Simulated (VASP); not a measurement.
A cell of Al₃Sc (L1_2) near equilibrium:

```
Al3Sc
1.0
    4.10636     0.00000     0.00000
    0.00000     4.10636     0.00000
    0.00000     0.00000     4.10636
Sc Al
1 3
Direct
  0.00000   0.00000   0.00000
  0.00000   0.50000   0.50000
  0.50000   0.00000   0.50000
  0.50000   0.50000   0.00000
```

All values below come from PBE GGA, VASP's PBE PAW potentials (set 64) (plane waves; VASP).

| run | ΔE (meV/atom) | σxx | σyy | σzz | largest shear component, with its sign (GPa) | largest force (eV/Å) |
|---|---|---|---|---|---|---|
| as it is | 0.0 | 0.00 | 0.00 | 0.00 | 0.00 | 0.000 |
| after one change | 7.9 | -1.07 | -4.90 | -1.07 | 0.00 | 0.000 |
Stress is in GPa, positive when the cell is compressed.

Problem. Which change was made?
A) atom 2 (Al) moved by -0.050 Å along z
B) isotropic strain of +1.0 %
C) uniaxial strain of +3.0 % along y
D) atom 1 (Sc) moved by -0.200 Å along x

Solution. C, uniaxial strain of +3.0 % along y

The compound is Al3Sc in the L1_2 structure.
